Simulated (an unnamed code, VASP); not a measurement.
**Cross-check of Zr2CO2 (Zr2CO2 MXene monolayer) between VASP and the unnamed code**

One calculation is typed for both programs; each brings its own data sets. How far apart do they land? The cell is taken from a series of runs on this material, whose earlier steps may have relaxed, scaled, displaced or heated it; both programs get it as it stands.

Calculated with the unnamed code; plane waves, with VASP 6.6.1 beside it; PBE with D3(BJ).

## (1) The starting structure

The cell holds 5 atoms: 2 O, 2 Zr and 1 C. Its edges and angles: a = 3.291 Å, b = 3.291 Å, c = 22.638 Å, α = 90.0°, β = 90.0°, γ = 120.0°. Vacuum lies along c.

Structure file:

```xyz
5
Lattice="3.2912 0.0000 0.0000 -1.6456 2.8503 0.0000 0.0000 0.0000 22.6377" Properties=species:S:1:pos:R:3
O     0.0000    1.9002    9.0000
O     1.6456    0.9501   13.6377
Zr    1.6456    0.9501    9.9242
Zr    0.0000    1.9002   12.7135
C     0.0000    0.0000   11.3189
```

## (2) VASP: single point, PBE with D3(BJ)

With cell and atoms fixed, the geometry can't cause a difference; cores, projectors, grids and the points listed under the comparison can.

Lines of VASP's logs that name or quote its potential files are left out.

The input, INCAR:

```
SYSTEM = Zr2CO2
PREC = Accurate
ENCUT = 520
EDIFF = 1E-06
NELM = 120
ISMEAR = -1
SIGMA = 0.02585
LREAL = .FALSE.
ALGO = Normal
GGA = PE
IVDW = 12
NBANDS = 26
LASPH = .TRUE.
LORBIT = 11
LWAVE = .FALSE.
LCHARG = .FALSE.
ISIF = 2
LDIPOL = .TRUE.
IDIPOL = 3
DIPOL = 0.5 0.5 0.5
LVHAR = .TRUE.
GGA_COMPAT = .FALSE.
EFERMI = MIDGAP
NELMDL = -8
KPAR = 2
```

The input, POSCAR:

```
Zr2CO2
1.0
    3.2912254217      0.0000000000      0.0000000000
   -1.6456127109      2.8502848248      0.0000000000
    0.0000000000      0.0000000000     22.6377033633
O Zr C
2 2 1
Direct
    0.3333333333      0.6666666667      0.3975668316
    0.6666666667      0.3333333333      0.6024331684
    0.6666666667      0.3333333333      0.4383944319
    0.3333333333      0.6666666667      0.5616055681
    0.0000000000      0.0000000000      0.5000000000
```

The input, KPOINTS:

```
Automatic mesh
0
Gamma
18 18 1
0 0 0
```

Potentials, in the order of the species: O, Zr_sv and C (PBE family, release 64).

Command:

```bash
$ mpirun -np 2 vasp_std
```

Numbers of over 12 decimals in the logs are rounded to 6 here.

What it wrote:

```text
[banner, memory and clock lines left out]
running    2 mpi-ranks, on    1 nodes
 distrk:  each k-point on    1 cores,    2 groups
 distr:  one band on    1 cores,    1 groups

 POSCAR found type information on POSCAR O ZrC
 POSCAR found :  3 types and       5 ions
 LDA part: xc-table for (Slater+PW92), standard interpolation
 POSCAR, INCAR and KPOINTS ok, starting setup
 FFT: planning ... GRIDC
 FFT: planning ... GRID_SOFT
 FFT: planning ... GRID
 WAVECAR not read
 entering main loop
       N       E                     dE             d eps       ncg     rms          rms(c)
DAV:   1     0.411490712975E+03    0.41149E+03   -0.20107E+04  2188   0.131E+03
DAV:   2    -0.121184857002E+02   -0.42361E+03   -0.41638E+03  2492   0.368E+02
DAV:   3    -0.545757841501E+02   -0.42457E+02   -0.42236E+02  2778   0.109E+02
DAV:   4    -0.572490932905E+02   -0.26733E+01   -0.26695E+01  3174   0.245E+01
DAV:   5    -0.573699934667E+02   -0.12090E+00   -0.12089E+00  2872   0.351E+00
DAV:   6    -0.573716367990E+02   -0.16433E-02   -0.16433E-02  2850   0.534E-01
DAV:   7    -0.573717070264E+02   -0.70227E-04   -0.70227E-04  2928   0.775E-02
DAV:   8    -0.573717083401E+02   -0.13137E-05   -0.13137E-05  2640   0.136E-02    0.331E+01
DAV:   9    -0.475801941853E+02    0.97915E+01   -0.65254E+01  2108   0.427E+01    0.136E+01
DAV:  10    -0.474438755386E+02    0.13632E+00   -0.54818E+00  2400   0.138E+01    0.747E+00
DAV:  11    -0.473690818306E+02    0.74794E-01   -0.64271E-01  2608   0.513E+00    0.996E-01
DAV:  12    -0.473582711244E+02    0.10811E-01   -0.90616E-02  2590   0.190E+00    0.576E-01
DAV:  13    -0.473514250441E+02    0.68461E-02   -0.16893E-02  2482   0.956E-01    0.248E-01
DAV:  14    -0.473498182370E+02    0.16068E-02   -0.30134E-03  2804   0.313E-01    0.123E-01
[...]
DAV:  19    -0.473508943366E+02   -0.29037E-03   -0.16330E-05  2010   0.178E-02    0.601E-03
DAV:  20    -0.473510083038E+02   -0.11397E-03   -0.51473E-06  2038   0.958E-03    0.170E-03
DAV:  21    -0.473510599940E+02   -0.51690E-04   -0.28518E-06  1912   0.517E-03    0.847E-04
DAV:  22    -0.473510771829E+02   -0.17189E-04   -0.11286E-06  1814   0.351E-03    0.615E-04
DAV:  23    -0.473510804814E+02   -0.32984E-05   -0.18597E-07  1670   0.164E-03    0.349E-04
DAV:  24    -0.473510833370E+02   -0.28556E-05   -0.19778E-07  1644   0.122E-03    0.184E-04
DAV:  25    -0.473510843646E+02   -0.10276E-05   -0.67848E-08  1460   0.774E-04    0.152E-04
DAV:  26    -0.473510853286E+02   -0.96397E-06   -0.13396E-08  1052   0.447E-04
   1 F= -.48404863E+02 E0= -.48404863E+02  d E =-.239152E-09
```

OUTCAR, selected parts (step 2):

```text
ion  position               nearest neighbor table
   1  0.333  0.667  0.398-   3 2.11   3 2.11   3 2.11
   2  0.667  0.333  0.602-   4 2.11   4 2.11   4 2.11
   3  0.667  0.333  0.438-   1 2.11   1 2.11   1 2.11   5 2.36   5 2.36   5 2.36   4 3.37   4 3.37
                             4 3.37
   4  0.333  0.667  0.562-   2 2.11   2 2.11   2 2.11   5 2.36   5 2.36   5 2.36   3 3.37   3 3.37
                             3 3.37
   5  0.000  0.000  0.500-   3 2.36   4 2.36   3 2.36   4 2.36   3 2.36   4 2.36

  LATTYP: Found a hexagonal cell.
 ALAT       =     3.2912254217
 C/A-ratio  =     6.8781989875

 Subroutine GETGRP returns: Found 12 space group operations
 (whereof 12 operations were pure point group operations)

The static configuration has the point symmetry D_3d.

 Found     37 irreducible k-points:

   k-points           NKPTS =     37   k-points in BZ     NKDIM =     37   number of bands    NBANDS=     26

   dimension x,y,z NGX =    24 NGY =   24 NGZ =  168
   dimension x,y,z NGXF=    48 NGYF=   48 NGZF=  336

   ENCUT  =  520.0 eV  38.22 Ry    6.18 a.u.   6.12  6.12 42.09*2*pi/ulx,y,z

   NELECT =      40.0000    total number of electrons

 k-points in reciprocal lattice and weights: Automatic mesh
   0.00000000  0.00000000  0.00000000       0.003
   0.05555556  0.00000000  0.00000000       0.019
   0.11111111  0.00000000  0.00000000       0.019
   0.16666667 -0.00000000  0.00000000       0.019
   0.22222222 -0.00000000  0.00000000       0.019
   0.27777778  0.00000000  0.00000000       0.019
   0.33333333  0.00000000  0.00000000       0.019
   0.38888889  0.00000000  0.00000000       0.019
   0.44444444 -0.00000000  0.00000000       0.019
[...]
0.33333333  0.27777778  0.00000000       0.037
   0.33333333  0.33333333  0.00000000       0.006

 dipolmoment           0.000000      0.000000     -0.000000 electrons x Angstroem

 average (electrostatic) potential at core
       1 -76.8082       2 -76.8082       3 -84.9756       4 -84.9756       5 -54.4278

 E-fermi :  -0.9234

 k-point     1 :       0.0000    0.0000    0.0000
  band No.  band energies     occupation
    ...
     16      -5.9822      2.00000
     17      -5.5454      2.00000
     18      -2.5826      2.00000
     19      -1.3881      2.00000
     20      -1.3881      2.00000
     21       0.4742      0.00000
     22       0.4742      0.00000
     23       0.8969      0.00000
     24       1.8967      0.00000
     25       1.8967      0.00000
    ...

 k-point     2 :       0.0556    0.0000    0.0000
  band No.  band energies     occupation
    ...
     16      -5.9597      2.00000
     17      -5.4936      2.00000
     18      -2.5198      2.00000
     19      -1.6568      2.00000
     20      -1.5159      2.00000
     21       0.5142      0.00000
     22       0.6321      0.00000
     23       0.9091      0.00000
     24       1.9112      0.00000
     25       1.9819      0.00000
    ...

 k-point     3 :       0.1111    0.0000    0.0000
  band No.  band energies     occupation
    ...
     16      -5.8966      2.00000
     17      -5.3579      2.00000
     18      -2.4087      2.00000
     19      -2.2287      2.00000
     20      -1.7924      2.00000
     21       0.3644      0.00000
     22       0.9800      0.00000
     23       1.1398      0.00000
     24       1.9844      0.00000
     25       2.1457      0.00000
    ...

 Edisp (eV)   -1.05378

  Total       0.14619     0.14619     0.02472    -0.00000     0.00000     0.00000
  in kB       1.10295     1.10295     0.18648    -0.00000     0.00000     0.00000
  external pressure =        0.80 kB  Pullay stress =        0.00 kB

  energy-cutoff  :      520.00
  volume of cell :      212.36
      direct lattice vectors                 reciprocal lattice vectors
     3.291225422  0.000000000  0.000000000     0.303838198  0.175421065  0.000000000
    -1.645612711  2.850284825  0.000000000     0.000000000  0.350842130  0.000000000
     0.000000000  0.000000000 22.637703363     0.000000000  0.000000000  0.044174092

 POSITION                                       TOTAL-FORCE (eV/Angst)
 -----------------------------------------------------------------------------------
     -0.00000      1.90019      9.00000        -0.000000      0.000000     -0.027387
      1.64561      0.95009     13.63770         0.000000     -0.000000      0.027387
      1.64561      0.95009      9.92424        -0.000000      0.000000      0.011051
     -0.00000      1.90019     12.71346         0.000000     -0.000000     -0.011051
      0.00000      0.00000     11.31885        -0.000000      0.000000     -0.000000
 -----------------------------------------------------------------------------------
    total drift:                                0.000000     -0.000000     -0.000000

  FREE ENERGIE OF THE ION-ELECTRON SYSTEM (eV)
  ---------------------------------------------------
  free  energy   TOTEN  =       -48.4048626411 eV

  energy  without entropy=      -48.4048626409  energy(sigma->0) =      -48.40486264

 vacuum level on the upper side and lower side of the slab         4.000         4.000

 total charge
# of ion       s       p       d       tot
------------------------------------------
    1        1.572   3.472   0.000   5.044
    2        1.572   3.472   0.000   5.044
    3        2.179   6.057   1.507   9.744
    4        2.179   6.057   1.507   9.744
    5        0.872   1.523   0.000   2.395
--------------------------------------------------
tot          8.374  20.580   3.015  31.969

[... 3 further parts left out ...]
```

## (3) the unnamed code: single point, PBE with D3(BJ)

The unnamed code runs on its PAW soft_1 files.

The same cell, functional, mesh and smearing now go to the unnamed code, which takes its cutoff from its data sets.

The input, input.yaml:

```yaml
crystal:
  lattice:
    - [3.2912254217, 0.0, 0.0]
    - [-1.6456127109, 2.8502848248, 0.0]
    - [0.0, 0.0, 22.6377033633]
  atoms:
    - { symbol: O, position: [0.3333333333, 0.6666666667, 0.3975668316] }
    - { symbol: Zr, position: [0.6666666667, 0.3333333333, 0.4383944319] }
    - { symbol: C, position: [0.0, 0.0, 0.5] }
    - { symbol: Zr, position: [0.3333333333, 0.6666666667, 0.5616055681] }
    - { symbol: O, position: [0.6666666667, 0.3333333333, 0.6024331684] }
kpoints:
  mp_grid: { grid: [18, 18, 1] }
  band_path:
    path: [[0, 0, 0], [0.5, 0, 0], [0.33333333, 0.33333333, 0], [0, 0, 0]]
    npoints: 16
hamiltonian:
  xc: pbe
  dispersion: d3bj
  pseudopotentials: { kind: paw, paw: { folder: soft_1 } }
scf:
  occupations: { method: fermi_dirac, width: 0.02585 }
  convergence: { dr2_threshold: 1.0e-10 }
efield:
  axis: 3
  dipole_correction: true
  ramp_position: 0.97
  ramp_width: 0.06
  amplitude: 0
output:
  dos: { projected: true, e_range: [-6, 5] }
  write_potential: true
  write_density: true
  volumetric_format: npy
  elf: true
```

Command:

```bash
$ dft run input.yaml --threads 2 --pin off --max-ram 3072MiB --backend cpu --events-out ev --progress --plain --runs-dir out
```

What it wrote:

```text
Engine: dft, aarch64-unknown-linux-gnu
Pseudopotentials: kind: paw
Pseudopotential: O, paw, valence charge 6, recommended cutoff 420 eV (normal), soft_1/O.paw
Pseudopotential: Zr, paw, valence charge 12, recommended cutoff 420 eV (normal), soft_1/Zr.paw
Pseudopotential: C, paw, valence charge 4, recommended cutoff 420 eV (normal), soft_1/C.paw
Functional definition: PBE
  parameter kappa = 0.804
  parameter beta = 0.066725
  exchange = pbe_x(kappa = kappa, mu = beta*pi^2/3)
  correlation = pbe_c(beta = beta)
Crystal: 5 atoms, lattice volume = 212.363 Å³
Basis set: ecut = 420 eV, 4227 PW (Γ)
Bands: 25, of which v1, the nominal top of the filled ones, is band 20 counted from 1 (19 counted from 0)
Symmetry: 6 space group operations
k-points: 37 of 324 (time reversal used)
Non-local potential: O, projectors of the file, l = 0: 2, l = 1: 2, l = 2: 1
Non-local potential: Zr, projectors of the file, l = 0: 3, l = 1: 2, l = 2: 2, l = 3: 1
Non-local potential: C, projectors of the file, l = 0: 2, l = 1: 2, l = 2: 1
PAW form: soft (Blöchl's): semilocal exchange-correlation on the pseudo side does not see the compensation charge
PAW one-centre angular grid: O, 110 points (default); XC on 64 Gauss nodes
PAW one-centre angular grid: Zr, 590 points (default); XC on 64 Gauss nodes
PAW one-centre angular grid: C, 110 points (default); XC on 64 Gauss nodes
Initial density: superposition of atomic densities (neutral atoms: chi_scale 0, normalization atom)
Initial wavefunctions: pseudopotential atomic-orbital guess
Functional: x = pbe(κ = 0.804, μ = 0.219515), c = pbe(β = 0.066725)
SCF iter   1: F=—  HF=-9767.304113 eV  |F-HF|=—  |Δ(HF+E_count)|=         —  Δρ=9.55e-2  dr2=2.51e1  ethr=3.10e-3  p=0.000 e·Å  D=3.23e-14 V/Å  ΔV_dip=-0.00 eV  dr2_dipole=1.32e-9  V_vac-E_F(+/−)=9.55/9.55 eV  ⟨swp⟩=9.0  Hψ=5292  notcnv=0
efield: sawtooth ramp at fractional position 0.9700 (set: `efield.ramp_position`, or a place that a band, a saddle search or an elastic batch's reference lends), width 0.0600; the density the first Hamiltonian is built on has a dipole p = 0.000 e·Å; the dipole correction subtracts the counter field D = 3.23e-14 V/Å, which shifts the + side's vacuum level by -0.00 eV against the − side's; the planar-averaged density in the ramp window peaks in size at 8.7e-8 e/Å³
preconditioner: auto → none  [insulator: Δε(μ)=3.092 eV  Ē_g=17.382 eV  σ=0.026 eV  W_gap=1.00  n_scr=14 (ndim 8)  ℏωp=15.3 eV  f_vac=0.646  D(μ)=0.00/eV (n_scr^D=0)  ε∞_Penn≈1.8]
SCF iter   2: F=—  HF=-9764.300604 eV  |F-HF|=—  |Δ(HF+E_count)|=    3.00e0  Δρ=8.83e-2  dr2=1.64e1  ethr=3.10e-3  p=-0.000 e·Å  D=-2.37e-5 V/Å  ΔV_dip=0.00 eV  dr2_dipole=3.83e-8  V_vac-E_F(+/−)=4.70/4.70 eV  ⟨swp⟩=4.3  Hψ=2868  notcnv=0  defer=37
preconditioner: auto → LDOS  [insulator: Δε(μ)=0.281 eV  Ē_g=8.492 eV  σ=0.026 eV  W_gap=0.72  n_scr=14 (ndim 8)  ℏωp=12.5 eV  f_vac=0.664  D(μ)=0.38/eV (n_scr^D=4)  ε∞_Penn≈3.2  β→1.0]
SCF iter   3: F=—  HF=-9760.818972 eV  |F-HF|=—  |Δ(HF+E_count)|=    3.48e0  Δρ=1.11e-2  dr2=3.46e-1  ethr=3.10e-3  p=0.000 e·Å  D=3.88e-6 V/Å  ΔV_dip=-0.00 eV  dr2_dipole=4.09e-9  V_vac-E_F(+/−)=5.40/5.40 eV  ⟨swp⟩=4.8  Hψ=2820  notcnv=0
SCF iter   4: F=—  HF=-9760.761628 eV  |F-HF|=—  |Δ(HF+E_count)|=   5.73e-2  Δρ=2.55e-3  dr2=2.11e-2  ethr=8.65e-4  p=-0.000 e·Å  D=-6.00e-5 V/Å  ΔV_dip=0.00 eV  dr2_dipole=2.80e-7  V_vac-E_F(+/−)=5.10/5.10 eV  ⟨swp⟩=3.6  Hψ=2005  notcnv=0  defer=22
SCF iter   5: F=—  HF=-9760.755830 eV  |F-HF|=—  |Δ(HF+E_count)|=   5.80e-3  Δρ=9.79e-4  dr2=3.36e-3  ethr=5.28e-5  p=0.000 e·Å  D=1.81e-4 V/Å  ΔV_dip=-0.00 eV  dr2_dipole=2.27e-6  V_vac-E_F(+/−)=4.88/4.88 eV  ⟨swp⟩=3.8  Hψ=2086  notcnv=0  defer=22
SCF iter   6: F=—  HF=-9760.754959 eV  |F-HF|=—  |Δ(HF+E_count)|=   8.71e-4  Δρ=4.26e-4  dr2=9.20e-4  ethr=8.39e-6  p=-0.001 e·Å  D=-5.86e-4 V/Å  ΔV_dip=0.01 eV  dr2_dipole=2.40e-5  V_vac-E_F(+/−)=4.94/4.93 eV  ⟨swp⟩=2.2  Hψ=1628  notcnv=0  defer=23
SCF iter   7: F=—  HF=-9760.754848 eV  |F-HF|=—  |Δ(HF+E_count)|=   1.10e-4  Δρ=2.78e-4  dr2=3.62e-4  ethr=2.30e-6  p=0.001 e·Å  D=7.44e-4 V/Å  ΔV_dip=-0.02 eV  dr2_dipole=3.76e-5  V_vac-E_F(+/−)=4.90/4.92 eV  ⟨swp⟩=3.0  Hψ=1727  notcnv=0  defer=23
SCF iter   8: F=—  HF=-9760.754807 eV  |F-HF|=—  |Δ(HF+E_count)|=   4.08e-5  Δρ=1.16e-4  dr2=4.84e-5  ethr=9.05e-7  p=-0.000 e·Å  D=-2.07e-4 V/Å  ΔV_dip=0.00 eV  dr2_dipole=2.83e-6  V_vac-E_F(+/−)=4.91/4.91 eV  ⟨swp⟩=2.0  Hψ=1028  notcnv=0  defer=23
SCF iter   9: F=—  HF=-9760.754806 eV  |F-HF|=—  |Δ(HF+E_count)|=   1.36e-6  Δρ=4.23e-5  dr2=3.82e-6  ethr=1.21e-7  p=0.000 e·Å  D=8.51e-5 V/Å  ΔV_dip=-0.00 eV  dr2_dipole=4.97e-7  V_vac-E_F(+/−)=4.91/4.91 eV  ⟨swp⟩=2.1  Hψ=1255  notcnv=0  defer=23
SCF iter  10: F=—  HF=-9760.754720 eV  |F-HF|=—  |Δ(HF+E_count)|=   8.59e-5  Δρ=1.42e-5  dr2=2.92e-7  ethr=9.55e-9  p=0.000 e·Å  D=1.86e-5 V/Å  ΔV_dip=-0.00 eV  dr2_dipole=2.16e-8  V_vac-E_F(+/−)=4.91/4.91 eV  ⟨swp⟩=2.1  Hψ=1373  notcnv=0  defer=23
SCF iter  11: F=—  HF=-9760.754720 eV  |F-HF|=—  |Δ(HF+E_count)|=   3.35e-7  Δρ=2.39e-6  dr2=8.98e-9  ethr=7.31e-10  p=0.000 e·Å  D=2.78e-6 V/Å  ΔV_dip=-0.00 eV  dr2_dipole=4.81e-10  V_vac-E_F(+/−)=4.91/4.91 eV  ⟨swp⟩=2.1  Hψ=1647  notcnv=0  defer=23
SCF iter  12: F=—  HF=-9760.754720 eV  |F-HF|=—  |Δ(HF+E_count)|=   1.04e-8  Δρ=1.10e-6  dr2=2.40e-9  ethr=2.25e-11  p=0.000 e·Å  D=6.72e-7 V/Å  ΔV_dip=-0.00 eV  dr2_dipole=9.30e-12  V_vac-E_F(+/−)=4.91/4.91 eV  ⟨swp⟩=3.1  Hψ=2026  notcnv=0  defer=23
SCF iter  13: F=—  HF=-9760.754720 eV  |F-HF|=—  |Δ(HF+E_count)|=  1.64e-11  Δρ=4.39e-7  dr2=4.42e-10  ethr=5.99e-12  p=0.000 e·Å  D=1.08e-8 V/Å  ΔV_dip=-0.00 eV  dr2_dipole=2.70e-14  V_vac-E_F(+/−)=4.91/4.91 eV  ⟨swp⟩=2.0  Hψ=1346  notcnv=0  defer=23
SCF iter  14: F=-9760.754720 eV  HF=-9760.754720 eV  |F-HF|=1.46e-11  |Δ(HF+E_count)|=  3.09e-11  Δρ=1.63e-7  dr2=5.30e-11  ethr=1.00e-12  p=-0.000 e·Å  D=-6.54e-8 V/Å  ΔV_dip=0.00 eV  dr2_dipole=7.75e-14  V_vac-E_F(+/−)=4.91/4.91 eV  ⟨swp⟩=8.1  Hψ=3528  notcnv=0
SCF 1 converged in 14 iterations: F = -9760.754720 eV  dr2 = 5.30e-11
  greatest PAW one-centre occupation: 0.997 electrons in one spin orbital (limit 2), on the Zr atom at site 1 (counted from 0), in its partial waves of l = 0
NSCF: frozen V_eff on 49 k-points
efield: sawtooth ramp at fractional position 0.9700 (kept from the solve that this one continues, or follows in the run), width 0.0600; the density the first Hamiltonian is built on has a dipole p = -0.000 e·Å; the dipole correction subtracts the counter field D = -6.54e-8 V/Å, which shifts the + side's vacuum level by +0.00 eV against the − side's; the planar-averaged density in the ramp window peaks in size at 1.5e-7 e/Å³
WARN: The output density's exchange-correlation potential varies sharply where the density is thin. Do not read a vacuum level from v_tot or v_xc, or from such a field of the output density. On a cell that repeats whose density bears no net charge and no dipole along the vacuum's axis use v_es (v_loc + v_h of the components); under efield.dipole_correction with no amplitude use v_es + v_field, which holds any externa [...]
SCF converged after 14 iterations
Free energy (F): -9760.754720 eV
Harris-Foulkes:  -9760.754720 eV  (|F-HF|=1.46e-11)
Internal energy: -9760.754720 eV  (E = F + TS)
E sigma→0 (E₀):  -9760.754720 eV
Fermi energy:    0.482361 eV
Dipole field:    D = 0.000000 V/Å  (p = 0.000000 e·Å, saw-weighted, corrected)
Work function:   Φ+ = 4.9113 eV   Φ− = 4.9114 eV
Levels:          The Fermi level and band energies are counted from a zero that moves with the ramp; work functions are not
--- Per-component energies (eV) ---
  E_band       = -668.398183
  E_kinetic    = 1057.130146
  E_local      = -33342.389459  (includes V_loc(G=0)·N_el)
  E_nonlocal   = 272.620596
  E_hartree    = 16117.596993
  E_xc         = -502.685368
  E_vxc        = -610.204975  (∫ρ·V_xc dr)
  E_paw        = -6351.313943  (= ΣΔE_a)
  E_vpaw       = -280.750162  (= ΣTr[D̂ρ^β])
  E_aug_tail   = 0.001508  (compensation charges beyond the density's cutoff)
  E_efield     = 0.000000  (sawtooth field / dipole correction)
  E_vefield    = 0.000000  (∫n·V_field dr)
  E_ewald      = 12989.338707
  E_disp       = -1.053899  (pairwise vdW)
  E_smearing   = -0.000000  (= −TS)
  E_closure    = 0.000000  (closes the sum)
  Σ components = -9760.754720   (vs F -9760.754720, Δ=0.00e0)
--- Band table (eV; the first three rows and the last of 37) ---
  k-point 0: bands = [... 16 lower, -4.1452, -1.1704, 0.0208, 0.0208, 1.8865, 1.8865, 2.3084, 3.3070, ... 1 higher]
  k-point 1: bands = [... 16 lower, -4.0931, -1.1079, -0.2476, -0.1068, 1.9263, 2.0441, 2.3207, 3.3215, ... 1 higher]
  k-point 2: bands = [... 16 lower, -3.9567, -0.9977, -0.8193, -0.3832, 1.7764, 2.3913, 2.5514, 3.3947, ... 1 higher]
  k-point 36: bands = [... 16 lower, -3.6136, -2.2602, -2.2349, -2.2349, 2.1910, 3.1204, 3.1204, 3.9395, ... 1 higher]
```

It took 20 s on 2 threads of Arm Neoverse V1, shared host; peak memory 0.53 GiB.

## (4) Side by side

Known differences besides the potentials themselves: the cutoff is 420 eV in the unnamed code and 520 eV in VASP. Total energies have different zeros and are not compared.

Both answers:

```csv
quantity,unnamed code,VASP,difference
gap on the k mesh (eV),0.950,0.948,+0.002
```

A gap on the mesh is an upper bound, since the band edges may lie between its points. Where the cell holds vacuum, a pressure given here is an average over it and none of the material.

## (5) Outcome

```yaml
difference_in_gap_on_the_k_mesh_single_point_pbe_with_d3_bj: 0.0021 eV
```

The difference in gap on the k mesh is 0.0021 eV (single point, PBE with D3(BJ)), within the 0.08 eV picked in this series as the mark of a large difference. Such differences can come from data sets, numerical settings and the points named under the comparisons, not from the functional's error against experiment.

[Lines on the potential files, build, host, timing and source positions are cut from VASP's logs without a mark.]

[Logs are printed without paths, hosts, clocks, repeated set-up lines and the standing remarks that a program may print on its own settings, such as how far it seeks lower states.]

[Hosts, paths, dates, database ids (printed as entryN), source tags and the programs' standing remarks are cut or masked in the printed files.]

[VASP runs that did not converge can be left out without a line of their own.]
